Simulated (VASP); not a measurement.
# K2IBr (R-3m) in VASP: G0W0 quasiparticle levels with PBE

Aim: the G0W0 quasiparticle levels of K2IBr with PBE.

All numbers are computed with VASP 6.6.1; they aren't measurements. Logs are shortened: lines on timing, memory, paths and dates and some standing lists are left out, and cuts for length are marked.

**1. The cell of the first run**

Symmetry: R-3m, No. 166, trigonal system. Conventional cell: a = 4.837 Å, b = 4.837 Å, c = 23.760 Å, α = 90.00°, β = 90.00°, γ = 120.00°. Br (site symmetry -3m) has 6 K at 3.34 Å within 4.4 Å. I (site symmetry -3m) has 6 K at 3.51 Å within 4.6 Å. K (site symmetry 3m) has 3 Br at 3.34 Å and 3 I at 3.51 Å within 4.4 Å.

**2. G0W0 quasiparticle levels, PBE**

Contents of POSCAR:

```
K2IBr
1.0
    2.4182725519      1.3961903088      7.9198856169
   -2.4182725519      1.3961903088      7.9198856169
    0.0000000000     -2.7923806176      7.9198856169
Br I K
1 1 2
Direct
    1.0000000000      0.0000000000      0.0000000000
    0.5000000000      0.5000000000      0.5000000000
    0.2558971159      0.2558971159      0.2558971159
    0.7441028841      0.7441028841      0.7441028841
```

Contents of INCAR.step1:

```
SYSTEM = K2IBr
PREC = Accurate
ENCUT = 500
EDIFF = 1E-8
ISMEAR = 0
SIGMA = 0.01
LREAL = .FALSE.
LASPH = .TRUE.
NELM = 100
ALGO = Normal
LWAVE = .TRUE.
LCHARG = .FALSE.
GGA = PE
```

Contents of INCAR.step2:

```
SYSTEM = K2IBr
PREC = Accurate
ENCUT = 500
EDIFF = 1E-8
ISMEAR = 0
SIGMA = 0.01
LREAL = .FALSE.
LASPH = .TRUE.
NELM = 1
ALGO = Exact
LWAVE = .TRUE.
LCHARG = .FALSE.
GGA = PE
NBANDS = 276
LOPTICS = .TRUE.
ISTART = 1
```

Contents of INCAR.step3:

```
SYSTEM = K2IBr
PREC = Accurate
ENCUT = 500
EDIFF = 1E-8
ISMEAR = 0
SIGMA = 0.01
LREAL = .FALSE.
LASPH = .TRUE.
ALGO = EVGW0
LWAVE = .FALSE.
LCHARG = .FALSE.
GGA = PE
NELMGW = 1
NBANDS = 276
ENCUTGW = 80.0
NOMEGA = 48
PRECFOCK = Fast
ISTART = 1
NBANDSGW = 24
```

Contents of KPOINTS:

```
Automatic mesh
0
G
  4 4 4
  0 0 0
```

Potentials or basis: VASP PAW PBE potentials, release 64 (Br_GW, I_GW, K_sv_GW).

Run with:

```console
$ cat potpaw_PBE.64/Br_GW/POTCAR potpaw_PBE.64/I_GW/POTCAR potpaw_PBE.64/K_sv_GW/POTCAR > POTCAR
$ cp INCAR.step1 INCAR
$ mpirun -np 1 vasp_std > vasp.out
$ cp INCAR.step2 INCAR
$ mpirun -np 1 vasp_std > vasp.out
$ cp INCAR.step3 INCAR
$ mpirun -np 1 vasp_std > vasp.out
```

OUTCAR:

```text
SYSTEM = K2IBr
   PREC = Accurate
   ENCUT = 500
   EDIFF = 1E-8
   ISMEAR = 0
   LREAL = .FALSE.
   LASPH = .TRUE.
   GGA = PE
   NELMGW = 1
   ENCUTGW = 80.0
   PRECFOCK = Fast
   ISTART = 1

 ion  position               nearest neighbor table
   1  0.000  0.000  0.000-
   2  0.500  0.500  0.500-   3 3.51   4 3.51   3 3.51   3 3.51   4 3.51   4 3.51
   3  0.256  0.256  0.256-   2 3.51   2 3.51   2 3.51
   4  0.744  0.744  0.744-   2 3.51   2 3.51   2 3.51

  LATTYP: Found a trigonal (rhomboedric) cell.
 ALAT       =     8.3977364628
 COS(alpha) =     0.8341497977

  Lattice vectors:

 A1 = (   2.4182725519,   1.3961903088,   7.9198856169)
 A2 = (  -2.4182725519,   1.3961903088,   7.9198856169)
 A3 = (   0.0000000000,  -2.7923806176,   7.9198856169)

Analysis of symmetry for initial positions (statically):
=====================================================================
 Subroutine PRICEL returns:
 Original cell was already a primitive cell.

 Routine SETGRP: Setting up the symmetry group for a
 trigonal (rhombohedral) supercell.

 Subroutine GETGRP returns: Found 12 space group operations
 (whereof 12 operations were pure point group operations)
 out of a pool of 12 trial point group operations.

The static configuration has the point symmetry D_3d.

Analysis of symmetry for dynamics (positions and initial velocities):
=====================================================================
 Subroutine PRICEL returns:
 Original cell was already a primitive cell.

 Routine SETGRP: Setting up the symmetry group for a
 trigonal (rhombohedral) supercell.

 Subroutine GETGRP returns: Found 12 space group operations
 (whereof 12 operations were pure point group operations)
 out of a pool of 12 trial point group operations.

The dynamic configuration has the point symmetry D_3d.

 Subroutine INISYM returns: Found 12 space group operations
 (whereof 12 operations are pure point group operations),
 and found     1 'primitive' translations

----------------------------------------------------------------------------------------

                                     Primitive cell

  volume of cell :     160.4427

  direct lattice vectors                    reciprocal lattice vectors
     2.418272552  1.396190309  7.919885617     0.206759159  0.119372456  0.042088150
    -2.418272552  1.396190309  7.919885617    -0.206759159  0.119372456  0.042088150
[... 50 lines left out ...]
  0.500000  0.250000 -0.000000     12.000000
 -0.250000  0.250000  0.000000      6.000000
  0.500000  0.500000  0.000000      3.000000
  0.250000  0.250000  0.250000      2.000000
  0.500000  0.250000  0.250000      6.000000
 -0.250000  0.250000  0.250000      6.000000
  0.500000  0.500000  0.250000      6.000000
 -0.250000  0.500000  0.250000      6.000000
  0.500000  0.500000  0.500000      1.000000
   k-points           NKPTS =     13   k-points in BZ     NKDIM =     64   number of bands    NBANDS=    276
   number of dos      NEDOS =    301   number of ions     NIONS =      4
   total plane-waves  NPLWV = 262144
   dimension x,y,z NGX =    64 NGY =   64 NGZ =   64
   dimension x,y,z NGXF=   128 NGYF=  128 NGZF=  128
   ions per type =               1   1   2
   NGX,Y,Z   is equivalent  to a cutoff of  12.67, 12.67, 12.67 a.u.
   NGXF,Y,Z  is equivalent  to a cutoff of  25.34, 25.34, 25.34 a.u.
 SYSTEM =  K2IBr
   PREC   = accura    normal or accurate (medium, high low for compatibility)
   ISTART =      1    job   : 0-new  1-cont  2-samecut
   ICHARG =      0    charge: 1-file 2-atom 10-const
   ISPIN  =      1    spin polarized calculation?
   LNONCOLLINEAR =      F non collinear calculations
   LSORBIT =      F    spin-orbit coupling
   LASPH  =      T    aspherical Exc in radial PAW
   ENCUT  =  500.0 eV  36.75 Ry    6.06 a.u.  15.31 15.31 15.31*2*pi/ulx,y,z
   NELM   =     60;   NELMIN=  2; NELMDL=  0     # of ELM steps
   EDIFF  = 0.1E-07   stopping-criterion for ELM
   LREAL  =      F    real-space projection
   EDIFFG = 0.1E-06   stopping-criterion for IOM
   NSW    =      0    number of steps for IOM
   IBRION =     -1    ionic relax: 0-MD 1-quasi-New 2-CG
   NFREE  =      0    steps in history (QN), initial steepest desc. (CG)
   ISIF   =      0    stress and relaxation
   ISYM   =      3    0-nonsym 1-usesym 2-fastsym
   POTIM  = 0.5000    time-step for ionic-motion
   TEBEG  =    0.0;   TEEND  =   0.0 temperature during run
   PSTRESS=    0.0 pullay stress
   NELECT =      32.0000    total number of electrons
   NUPDOWN=      -1.0000    fix difference up-down
   EMIN   =  10.00;   EMAX   =-10.00  energy-range for DOS
   EFERMI =   0.00;   METHOD = LEGACY
   ISMEAR =     0;   SIGMA  =   0.01  broadening in eV -4-tet -1-fermi 0-gaus
   EFERMI_NEDOS =   21; number of points for ismear=-14 and -15
   IALGO  =     38    algorithm
   IMIX   =      4    mixing-type and parameters
     AMIX     =   0.40;   BMIX     =  1.00
     AMIX_MAG =   1.60;   BMIX_MAG =  1.00
  volume/ion in A,a.u.               =      40.11       270.68
  Fermi-wavevector in a.u.,A,eV,Ry     =   0.956500  1.807522 12.447856  0.914892
  Thomas-Fermi vector in A             =   2.085433
   LORBIT       =      0    0 simple, 1 ext, 2 COOP (PROOUT), +10 PAW based schemes
   GGA     = PE    functional components
   LHFCALC =     T    Hartree Fock is set to
   PRECFOCK=fast      Normal, Fast or Accurate (Low or Medium for compatibility)
   ENCUT4O =  -1.0   cutoff for four orbital integrals eV
   NKREDX  =     1    reduce k-point grid by
   NKREDY  =     1    reduce k-point grid by
   NKREDZ  =     1    reduce k-point grid by
   AEXX    =    1.0000 exact exchange contribution
   HFSCREEN=    0.0000 screening length (either q_TF or 0.3 A-1)
   HFSCREENC=   0.0000 screening length for correlation (either q_TF or 0.3 A-1)
   ENCUTFOCK=  -1.0 apply spherical cutoff to Coloumb kernel
   IVDW    =     0    specifies the selected vdW correction
   LEPSILON=     F    determine dielectric tensor
   LRPA    =     F    only Hartree local field effects (RPA)
   LRPAFORCE           =     F    calculate RPA forces
   ENCUTGW             =  80.0    cutoff for response function in eV
   ENCUTGWSOFT         =  64.0    soft cutoff for Coulomb kernel in GW response function in eV
   ENCUTLF             =  -1.0    cutoff for local field effects
   NELMGW              =     1    number of iterations in solving QP/BSE equation
   NELMHF              =     1    number of iterations in the inner HF iteration
   NKREDLFX            =     1    NKREDLFY  =   1   NKREDLFZ  =   1
 non-spin polarized calculation
 Gauss-broadening in eV      SIGMA  =   0.01
  energy-cutoff  :      500.00
  volume of cell :      160.44
 maximum number of plane-waves:      4121
 NGX is ok and might be reduce to    64
  NGX = 32; NGY = 32; NGZ = 32
   NGX = 31   NGY = 31   NGZ = 31
 maximum number of plane-waves:       276
 NGX is ok and might be reduce to    28

 QP shifts <psi_nk| G(iteration)W_0 |psi_nk>: iteration 1
 for sc-GW calculations column KS-energies equals QP-energies in previous step
 and V_xc(KS)=  KS-energies - (<T + V_ion + V_H > + <T+V_H+V_ion>^1  + <V_x>^1)

 k-point   1 :       0.0000    0.0000    0.0000
  band No.  KS-energies  QP-energies   sigma(KS)   V_xc(KS)     V^pw_x(r,r')   Z            occupation Imag(sigma)

      1     -28.1892     -30.2357     -21.7755     -18.5246     -30.7426       0.6295       2.0000       0.7122
      2     -28.1853     -30.2439     -21.7787     -18.5322     -30.7491       0.6341       2.0000       0.7111
      3     -12.6891     -14.1025     -16.2400     -14.2517     -22.3634       0.7109       2.0000       1.2276
      4     -11.6753     -14.5005     -21.3346     -17.7850     -24.6242       0.7959       2.0000       0.1567
      5     -11.6753     -14.5005     -21.3346     -17.7850     -24.6242       0.7959       2.0000       0.1567
      6     -11.6708     -14.5069     -21.3460     -17.7954     -24.6384       0.7988       2.0000       0.1594
[... 352 lines left out ...]
     23       7.6711       9.0690      -6.6787      -8.3604      -3.5742       0.8312       0.0000      -0.1187
     24       7.6711       9.0690      -6.6787      -8.3604      -3.5742       0.8312       0.0000      -0.1187
```

OUTCAR.step2:

```text
SYSTEM = K2IBr
   PREC = Accurate
   ENCUT = 500
   EDIFF = 1E-8
   ISMEAR = 0
[... 955 lines left out ...]
     0.00000     3.04520     3.04520     3.03600     0.00000    -0.00000     0.00000
     1.25269     3.10410     3.10410     3.09328     0.00000    -0.00000     0.00000
     2.50539     3.31908     3.31908     3.29956     0.00000    -0.00000     0.00000
     3.75808     3.96920     3.96920     3.88093     0.00000    -0.00000    -0.00000
     5.01077     5.26007     5.26007     5.17427     0.00000    -0.00000    -0.00000
     6.26347     3.05306     3.05306     5.65663    -0.00000    -0.00000    -0.00000
[... 92 lines left out ...]
   122.76398     0.98239     0.98239     0.98242    -0.00000     0.00000    -0.00000
   124.01667     0.98277     0.98277     0.98280    -0.00000     0.00000    -0.00000
```

Run time: 1.6 h. Hardware: 1 thread of Intel Xeon Platinum 8488C (Sapphire Rapids), shared host; peak memory 4.9 GiB.

What came out:

| Item | Value |
| --- | --- |
| Quasiparticle gap | 5.92 eV |
| Least direct quasiparticle gap | 5.92 eV |
| Band gap of the starting levels on the mesh | 3.83 eV |
| Least direct gap of the starting levels on the mesh | 3.83 eV |

Caveat: the k points lie up to 0.38 Å⁻¹ apart; bands, screening cutoff and mesh are small and nothing is extrapolated, so the quasiparticle values aren't converged; spin-orbit coupling is left out, which moves the levels of the heavy elements.
